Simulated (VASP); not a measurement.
# Ti2Sb (Fm-3m) in VASP: single point with PBE

Aim: the single point of Ti2Sb with PBE.

Everything below comes from runs of VASP 6.6.1. Logs are shortened: lines on timing, memory, paths and dates and some standing lists are left out, and cuts for length are marked.

## (1) The structure

Symmetry: Fm-3m, No. 225, cubic system. Conventional cell: a = 5.963 Å, b = 5.963 Å, c = 5.963 Å, α = 90.00°, β = 90.00°, γ = 90.00°. Around Sb (site symmetry m-3m) lie 8 Ti at 2.58 Å. Ti (site symmetry -43m) is surrounded by 4 Sb at 2.58 Å.

The cell was built by a generator and needn't be a form met in nature.

## (2) Single point, PBE

INCAR reads:

```
SYSTEM = Ti2Sb
  PREC = Accurate
  ENCUT = 520
  EDIFF = 1E-6
  ISMEAR = 1
  SIGMA = 0.0131
  LREAL = .FALSE.
  LASPH = .TRUE.
  NELM = 100
  ALGO = Fast
  ISIF = 2
  LWAVE = .FALSE.
  LCHARG = .TRUE.
  GGA = PE
  LELF = .TRUE.
  LVHAR = .TRUE.
  NBANDS = 22
```

KPOINTS reads:

```
regular mesh
0
G
  5 5 5
  0 0 0
```

POSCAR reads:

```
Ti2Sb
1.0
    0.0000000000      2.9817270000      2.9817270000
    2.9817270000      0.0000000000      2.9817270000
    2.9817270000      2.9817270000      0.0000000000
Sb Ti
1 2
Direct
    0.0000000000      0.0000000000      0.0000000000
    0.2500000000      0.2500000000      0.2500000000
    0.7500000000      0.7500000000      0.7500000000
```

Potentials or basis: VASP PAW PBE potentials, release 64 (Sb, Ti_sv).

On the command line:

```
cat potpaw_PBE.64/Sb/POTCAR potpaw_PBE.64/Ti_sv/POTCAR > POTCAR
mpirun -np 1 vasp_std > vasp.out
```

OUTCAR:

```text
SYSTEM = Ti2Sb
   PREC = Accurate
   ENCUT = 520
   EDIFF = 1E-6
   ISMEAR = 1
   LREAL = .FALSE.
   LASPH = .TRUE.
   NELM = 100
   ISIF = 2
   GGA = PE

 ion  position               nearest neighbor table
   1  0.000  0.000  0.000-   2 2.58   3 2.58   3 2.58   3 2.58   3 2.58   2 2.58   2 2.58   2 2.58

   2  0.250  0.250  0.250-   1 2.58   1 2.58   1 2.58   1 2.58
   3  0.750  0.750  0.750-   1 2.58   1 2.58   1 2.58   1 2.58

  LATTYP: Found a face centered cubic cell.
 ALAT       =     5.9634540000

  Lattice vectors:

 A1 = (   0.0000000000,   2.9817270000,   2.9817270000)
 A2 = (   2.9817270000,   0.0000000000,   2.9817270000)
 A3 = (   2.9817270000,   2.9817270000,   0.0000000000)

Analysis of symmetry for initial positions (statically):
=====================================================================
 Subroutine PRICEL returns:
 Original cell was already a primitive cell.

 Routine SETGRP: Setting up the symmetry group for a
 face centered cubic supercell.

 Subroutine GETGRP returns: Found 48 space group operations
 (whereof 48 operations were pure point group operations)
 out of a pool of 48 trial point group operations.

The static configuration has the point symmetry O_h .

Analysis of symmetry for dynamics (positions and initial velocities):
=====================================================================
 Subroutine PRICEL returns:
 Original cell was already a primitive cell.

 Routine SETGRP: Setting up the symmetry group for a
 face centered cubic supercell.

 Subroutine GETGRP returns: Found 48 space group operations
 (whereof 48 operations were pure point group operations)
 out of a pool of 48 trial point group operations.

The dynamic configuration has the point symmetry O_h .

 Subroutine INISYM returns: Found 48 space group operations
 (whereof 48 operations are pure point group operations),
 and found     1 'primitive' translations

----------------------------------------------------------------------------------------

                                     Primitive cell

  volume of cell :      53.0193

  direct lattice vectors                    reciprocal lattice vectors
     0.000000000  2.981727000  2.981727000    -0.167688055  0.167688055  0.167688055
     2.981727000  0.000000000  2.981727000     0.167688055 -0.167688055  0.167688055
     2.981727000  2.981727000  0.000000000     0.167688055  0.167688055 -0.167688055

  length of vectors
     4.216798763  4.216798763  4.216798763     0.290444230  0.290444230  0.290444230

  position of ions in fractional coordinates (direct lattice)
     0.000000000  0.000000000  0.000000000
     0.250000000  0.250000000  0.250000000
     0.750000000  0.750000000  0.750000000

  ion indices of the primitive-cell ions
   primitive index   ion index
                 1           1
                 2           2
                 3           3

----------------------------------------------------------------------------------------

 KPOINTS: regular mesh

Automatic generation of k-mesh.
 Grid dimensions read from file:
 generate k-points for:    5    5    5

 Generating k-lattice:

  Cartesian coordinates                     Fractional coordinates (reciprocal lattice)
    -0.033537611  0.033537611  0.033537611     0.200000000  0.000000000  0.000000000
     0.033537611 -0.033537611  0.033537611     0.000000000  0.200000000  0.000000000
     0.033537611  0.033537611 -0.033537611     0.000000000  0.000000000  0.200000000

  Length of vectors
     0.058088846  0.058088846  0.058088846

  Shift w.r.t. Gamma in fractional coordinates (k-lattice)
     0.000000000  0.000000000  0.000000000

 Subroutine IBZKPT returns following result:
 ===========================================

 Found     10 irreducible k-points:

 Following reciprocal coordinates:
            Coordinates               Weight
  0.000000  0.000000  0.000000      1.000000
  0.200000  0.000000  0.000000      8.000000
  0.400000  0.000000  0.000000      8.000000
  0.200000  0.200000  0.000000      6.000000
  0.400000  0.200000  0.000000     24.000000
 -0.400000  0.200000  0.000000     24.000000
 -0.200000  0.200000  0.000000     12.000000
  0.400000  0.400000  0.000000      6.000000
 -0.400000  0.400000  0.000000     12.000000
 -0.400000  0.400000  0.200000     24.000000
   k-points           NKPTS =     10   k-points in BZ     NKDIM =     10   number of bands    NBANDS=     22
   number of dos      NEDOS =    301   number of ions     NIONS =      3
   total plane-waves  NPLWV =  32768
   dimension x,y,z NGX =    32 NGY =   32 NGZ =   32
   dimension x,y,z NGXF=    64 NGYF=   64 NGZF=   64
   ions per type =               1   2
   NGX,Y,Z   is equivalent  to a cutoff of  12.62, 12.62, 12.62 a.u.
   NGXF,Y,Z  is equivalent  to a cutoff of  25.23, 25.23, 25.23 a.u.
 SYSTEM =  Ti2Sb
   PREC   = accura    normal or accurate (medium, high low for compatibility)
   ISTART =      0    job   : 0-new  1-cont  2-samecut
   ICHARG =      2    charge: 1-file 2-atom 10-const
   ISPIN  =      1    spin polarized calculation?
   LNONCOLLINEAR =      F non collinear calculations
   LSORBIT =      F    spin-orbit coupling
   LASPH  =      T    aspherical Exc in radial PAW
   ENCUT  =  520.0 eV  38.22 Ry    6.18 a.u.   7.84  7.84  7.84*2*pi/ulx,y,z
   NELM   =    100;   NELMIN=  2; NELMDL= -5     # of ELM steps
   EDIFF  = 0.1E-05   stopping-criterion for ELM
   LREAL  =      F    real-space projection
   EDIFFG = 0.1E-04   stopping-criterion for IOM
   NSW    =      0    number of steps for IOM
   IBRION =     -1    ionic relax: 0-MD 1-quasi-New 2-CG
   NFREE  =      0    steps in history (QN), initial steepest desc. (CG)
   ISIF   =      2    stress and relaxation
   ISYM   =      2    0-nonsym 1-usesym 2-fastsym
   POTIM  = 0.5000    time-step for ionic-motion
   TEBEG  =    0.0;   TEEND  =   0.0 temperature during run
   PSTRESS=    0.0 pullay stress
   NELECT =      29.0000    total number of electrons
   NUPDOWN=      -1.0000    fix difference up-down
   EMIN   =  10.00;   EMAX   =-10.00  energy-range for DOS
   EFERMI =   0.00;   METHOD = LEGACY
   ISMEAR =     1;   SIGMA  =   0.01  broadening in eV -4-tet -1-fermi 0-gaus
   EFERMI_NEDOS =   21; number of points for ismear=-14 and -15
   IALGO  =     68    algorithm
   IMIX   =      4    mixing-type and parameters
     AMIX     =   0.40;   BMIX     =  1.00
     AMIX_MAG =   1.60;   BMIX_MAG =  1.00
  volume/ion in A,a.u.               =      17.67       119.26
  Fermi-wavevector in a.u.,A,eV,Ry     =   1.338843  2.530046 24.388447  1.792500
  Thomas-Fermi vector in A             =   2.467282
   LORBIT       =      0    0 simple, 1 ext, 2 COOP (PROOUT), +10 PAW based schemes
   GGA     = PE    functional components
   LHFCALC =     F    Hartree Fock is set to
   AEXX    =    0.0000 exact exchange contribution
   IVDW    =     0    specifies the selected vdW correction
   LEPSILON=     F    determine dielectric tensor
   LRPA    =     F    only Hartree local field effects (RPA)
 non-spin polarized calculation
 RMM-DIIS sequential band-by-band and
 Methfessel and Paxton  Order N= 1 SIGMA  =   0.01
  energy-cutoff  :      520.00
  volume of cell :       53.02
 maximum number of plane-waves:      1440
   NGX = 15   NGY = 15   NGZ = 15

 number of electron      29.0000010 magnetization

 Free energy of the ion-electron system (eV)
  ---------------------------------------------------
  ext. energy  EPLUGINS =         0.00000000
  ---------------------------------------------------
  free energy    TOTEN  =       -19.10564868 eV

  energy without entropy =      -19.10533347  energy(sigma->0) =      -19.10554361

 E-fermi :  10.2141     XC(G=0): -11.4675

 val. band max:       10.2078750888   @ k =  -0.4000   0.2000   0.0000
 cond. band min:      10.3643727257   @ k =   0.4000   0.2000   0.0000
 fundamental gap:      0.1564976370
 Fermi energy:        10.2140544952

 k-point     1 :       0.0000    0.0000    0.0000
  band No.  band energies     occupation
      1     -46.4369      2.00000
      2     -46.3370      2.00000
      3     -22.8354      2.00000
      4     -22.8354      2.00000
      5     -22.8354      2.00000
      6     -22.6127      2.00000
[... 14 lines left out ...]
     21      15.6176      0.00000
     22      15.6178      0.00000

 k-point     2 :       0.2000    0.0000    0.0000
  band No.  band energies     occupation
      1     -46.4269      2.00000
      2     -46.3457      2.00000
      3     -22.8270      2.00000
      4     -22.8166      2.00000
      5     -22.8166      2.00000
      6     -22.6427      2.00000
[... 14 lines left out ...]
     21      14.1227      0.00000
     22      15.5979      0.00000

 k-point     3 :       0.4000    0.0000    0.0000
  band No.  band energies     occupation
      1     -46.4009      2.00000
      2     -46.3696      2.00000
      3     -22.7898      2.00000
      4     -22.7654      2.00000
      5     -22.7654      2.00000
      6     -22.7148      2.00000
[... 14 lines left out ...]
     21      15.5619      0.00000
     22      15.6565      0.00000

 k-point     4 :       0.2000    0.2000    0.0000
  band No.  band energies     occupation
      1     -46.4248      2.00000
      2     -46.3473      2.00000
      3     -22.8567      2.00000
      4     -22.8567      2.00000
      5     -22.7392      2.00000
      6     -22.7325      2.00000
[... 14 lines left out ...]
     21      14.2406      0.00000
     22      14.7783      0.00000

 k-point     5 :       0.4000    0.2000    0.0000
  band No.  band energies     occupation
      1     -46.4073      2.00000
      2     -46.3629      2.00000
      3     -22.8570      2.00000
      4     -22.8493      2.00000
      5     -22.8261      2.00000
      6     -22.6585      2.00000
[... 67 lines left out ...]
 k-point     8 :       0.4000    0.4000    0.0000
  band No.  band energies     occupation
      1     -46.4051      2.00000
      2     -46.3640      2.00000
      3     -22.9221      2.00000
      4     -22.8903      2.00000
      5     -22.8903      2.00000
      6     -22.5807      2.00000
[... 14 lines left out ...]
     21      13.5791      0.00000
     22      13.7773      0.00000

 k-point     9 :      -0.4000    0.4000    0.0000
  band No.  band energies     occupation
      1     -46.3952      2.00000
      2     -46.3735      2.00000
      3     -22.9439      2.00000
      4     -22.8723      2.00000
      5     -22.8690      2.00000
      6     -22.6064      2.00000
[... 14 lines left out ...]
     21      13.7352      0.00000
     22      13.8947      0.00000

 k-point    10 :      -0.4000    0.4000    0.2000
  band No.  band energies     occupation
      1     -46.3931      2.00000
      2     -46.3759      2.00000
      3     -22.9173      2.00000
      4     -22.8960      2.00000
      5     -22.7820      2.00000
      6     -22.6909      2.00000
[... 14 lines left out ...]
     21      13.8875      0.00000
     22      13.9268      0.00000

------------------------ aborting loop because EDIFF is reached ----------------------------------------

  FORCE on cell =-STRESS in cart. coord.  units (eV):
  Direction    XX          YY          ZZ          XY          YZ          ZX
  --------------------------------------------------------------------------------------
  -------------------------------------------------------------------------------------
  Total        9.7905042      9.7905042      9.7905042      0.0000000      0.0000000      0.0000000
  in kB      295.8571088    295.8571088    295.8571088      0.0000000      0.0000000      0.0000000
  external PRESSURE =     295.8571088 kB  Pullay stress =       0.0000000 kB

 VOLUME and BASIS-vectors are now :
 -----------------------------------------------------------------------------
  energy-cutoff  :      520.00
  volume of cell :       53.02
      direct lattice vectors                 reciprocal lattice vectors
     0.000000000  2.981727000  2.981727000    -0.167688055  0.167688055  0.167688055
     2.981727000  0.000000000  2.981727000     0.167688055 -0.167688055  0.167688055
     2.981727000  2.981727000  0.000000000     0.167688055  0.167688055 -0.167688055

 POSITION                                       TOTAL-FORCE (eV/Angst)
 -----------------------------------------------------------------------------------
      0.00000      0.00000      0.00000        -0.000000     -0.000000      0.000000
      1.49086      1.49086      1.49086        -0.000000     -0.000000     -0.000000
      4.47259      4.47259      4.47259         0.000000      0.000000      0.000000
 -----------------------------------------------------------------------------------
    total drift:                               -0.000000     -0.000000      0.000000

  FREE ENERGIE OF THE ION-ELECTRON SYSTEM (eV)
  ---------------------------------------------------
  free  energy   TOTEN  =       -19.1056486845 eV

  energy  without entropy=      -19.1053334682  energy(sigma->0) =      -19.10554361
```

Wall time 14 s (1 thread of Intel Xeon 6975P-C (Granite Rapids), shared host); peak memory 0.17 GiB.

Results:

```
Free energy            : -19.1056 eV
Pressure               : 29.6 GPa
Band gap on the k mesh : none (metal or under the smearing width)
```

Caveat: the k mesh is coarse (spacing up to 0.36 Å⁻¹), so the values aren't converged; the pressure on the cell as given is tens of GPa. The run has no spin-orbit coupling, so splittings on Sb are missing.
